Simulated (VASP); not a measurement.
All values below come from PBE GGA with D4 dispersion, VASP's PBE PAW potentials (set 64) (plane waves; VASP 6.6.1).

The input files of a VASP run:

**INCAR**
```
! general
SYSTEM  = PtAl2
PREC    = Accurate
ENCUT   = 520   ! plane-wave cut-off (eV)
LREAL   = .False.
LASPH   = .True.   ! aspherical one-centre terms
ICHARG  = 11   ! fixed density

! electronic loop
EDIFF   = 1E-7   ! SCF stop (eV)
NELM    = 100
ALGO    = Normal
LMAXMIX = 6

! smearing
ISMEAR  = 0   ! Gaussian
SIGMA   = 0.05

! functional
GGA     = PE
IVDW    = 13

! output
LWAVE   = .False.
LCHARG  = .False.
LORBIT  = 11   ! lm-projected
```

KPOINTS:
```
k-points along high-symmetry lines
15
Line-mode
Reciprocal
  0.000000   0.000000   0.000000 ! GAMMA
  0.500000   0.000000   0.500000 ! X

  0.500000   0.000000   0.500000 ! X
  0.625000   0.250000   0.625000 ! U

  0.375000   0.375000   0.750000 ! K
  0.000000   0.000000   0.000000 ! GAMMA

  0.000000   0.000000   0.000000 ! GAMMA
  0.500000   0.500000   0.500000 ! L

  0.500000   0.500000   0.500000 ! L
  0.500000   0.250000   0.750000 ! W

  0.500000   0.250000   0.750000 ! W
  0.500000   0.000000   0.500000 ! X
```

File POSCAR:
```
PtAl2
4.1614380
  0.0000000000   0.7071068482   0.7071068482
  0.7071068482   0.0000000000   0.7071068482
  0.7071068482   0.7071068482   0.0000000000
Al Pt
2 1
Cart
  0.3535534241   0.3535534241   0.3535534241
  1.0606602724   1.0606602724   1.0606602724
  0.0000000000   0.0000000000   0.0000000000
```

POTCAR, in this order: Al Pt (PBE.64 set). Program: vasp_std. Read from the step before: CHGCAR.

The resulting files:

File OUTCAR:
```
 ion  position               nearest neighbor table
   1  0.250  0.250  0.250-   3 2.55   3 2.55   3 2.55   3 2.55   2 2.94   2 2.94   2 2.94   2 2.94
                             2 2.94   2 2.94
   2  0.750  0.750  0.750-   3 2.55   3 2.55   3 2.55   3 2.55   1 2.94   1 2.94   1 2.94   1 2.94
                             1 2.94   1 2.94
   3  0.000  0.000  0.000-   2 2.55   2 2.55   2 2.55   1 2.55   2 2.55   1 2.55   1 2.55   1 2.55
  LATTYP: Found a face centered cubic cell.
 ALAT       =     5.8851626166
 Subroutine PRICEL returns:
 Original cell was already a primitive cell.
 Subroutine GETGRP returns: Found 48 space group operations
The static configuration has the point symmetry O_h .
The dynamic configuration has the point symmetry O_h .
 Subroutine INISYM returns: Found 48 space group operations
   k-points           NKPTS =     90   k-points in BZ     NKDIM =     90   number of bands    NBANDS=     12
   number of dos      NEDOS =    301   number of ions     NIONS =      3
   total plane-waves  NPLWV =  32768
   dimension x,y,z NGX =    32 NGY =   32 NGZ =   32
   dimension x,y,z NGXF=    64 NGYF=   64 NGZF=   64
   ions per type =               2   1
   PREC   = accura    normal or accurate (medium, high low for compatibility)
   ISTART =      0    job   : 0-new  1-cont  2-samecut
   ICHARG =     11    charge: 1-file 2-atom 10-const
   ISPIN  =      1    spin polarized calculation?
   LNONCOLLINEAR =      F non collinear calculations
   LSORBIT =      F    spin-orbit coupling
   INIWAV =      1    electr: 0-lowe 1-rand  2-diag
   ENCUT  =  520.0 eV  38.22 Ry    6.18 a.u.   7.74  7.74  7.74*2*pi/ulx,y,z
   NELM   =    100;   NELMIN=  2; NELMDL= -5     # of ELM steps
   EDIFF  = 0.1E-06   stopping-criterion for ELM
   LREAL  =      F    real-space projection
   NLSPLINE    = F    spline interpolate recip. space projectors
   LMAXMIX     =    6 max onsite mixed and CHGCAR
   VOSKOWN=      0    Vosko Wilk Nusair interpolation
   EDIFFG = 0.1E-05   stopping-criterion for IOM
   NSW    =      0    number of steps for IOM
   NBLOCK =      1;   KBLOCK =      1    inner block; outer block
   IBRION =     -1    ionic relax: 0-MD 1-quasi-New 2-CG
   NFREE  =      0    steps in history (QN), initial steepest desc. (CG)
   ISIF   =      2    stress and relaxation
...
```

OSZICAR:
```
       N       E                     dE             d eps       ncg     rms          rms(c)
DAV:   1     0.546738584730E+02    0.54674E+02   -0.68474E+03  2208   0.113E+03
DAV:   2    -0.148892386321E+02   -0.69563E+02   -0.62148E+02  2556   0.189E+02
DAV:   3    -0.166740780568E+02   -0.17848E+01   -0.17687E+01  2736   0.307E+01
DAV:   4    -0.166897364664E+02   -0.15658E-01   -0.15652E-01  2572   0.332E+00
DAV:   5    -0.166900119778E+02   -0.27551E-03   -0.27550E-03  2708   0.458E-01
DAV:   6    -0.166900190618E+02   -0.70840E-05   -0.70834E-05  2632   0.715E-02
DAV:   7    -0.166900192781E+02   -0.21632E-06   -0.21609E-06  2684   0.128E-02
DAV:   8    -0.166900192838E+02   -0.56746E-08   -0.59006E-08  2076   0.220E-03
   1 F= -.18008253E+02 E0= -.18007537E+02  d E =-.143137E-02
```

OUTCAR:
```
 val. band max:        8.5275548077   @ k =   0.5000   0.4464   0.5536

 cond. band min:       8.5619119862   @ k =   0.2500   0.0000   0.2500



 k-point     1 :       0.0000    0.0000    0.0000
  band No.  band energies     occupation
      1      -2.2683      2.00000
      2       2.9281      2.00000
      3       2.9281      2.00000
      4       2.9281      2.00000
      5       4.2981      2.00000
      6       4.2981      2.00000
      7      11.1031      0.00000
      8      11.8822      0.00000
      9      11.8822      0.00000
     10      11.8822      0.00000
     11      13.5312      0.00000
     12      13.5312      0.00000

 k-point     2 :       0.0357    0.0000    0.0357
  band No.  band energies     occupation
      1      -2.2446      2.00000
      2       2.9125      2.00000
      3       2.9369      2.00000
      4       2.9369      2.00000
      5       4.2857      2.00000
      6       4.3040      2.00000
      7      11.1058      0.00000
      8      11.6637      0.00000
      9      11.6637      0.00000
     10      11.7640      0.00000
     11      13.5836      0.00000
     12      13.7570      0.00000

 k-point     3 :       0.0714    0.0000    0.0714
  band No.  band energies     occupation
      1      -2.1733      2.00000
      2       2.8674      2.00000
      3       2.9637      2.00000
      4       2.9637      2.00000
      5       4.2490      2.00000
      6       4.3214      2.00000
      7      11.1136      0.00000
      8      11.1972      0.00000
      9      11.1972      0.00000
     10      11.4324      0.00000
     11      13.7209      0.00000
     12      13.7708      0.00000

 k-point     4 :       0.1071    0.0000    0.1071
  band No.  band energies     occupation
      1      -2.0549      2.00000
      2       2.7961      2.00000
      3       3.0084      2.00000
      4       3.0084      2.00000
      5       4.1891      2.00000
      6       4.3496      2.00000
      7      10.6616      0.00000
...
```

The density is held fixed in this step, so its total energy and stress have no physical meaning. Unless said otherwise, spin-orbit coupling is left out, though it shifts the bands of the heavy elements here.

The compound is PtAl2 in the fluorite structure. It was relaxed first. It is a metal: bands cross the Fermi level, so the "val. band max" and "cond. band min" in the log are only the levels on either side of it among the k-points of this path, and their difference is no band gap.
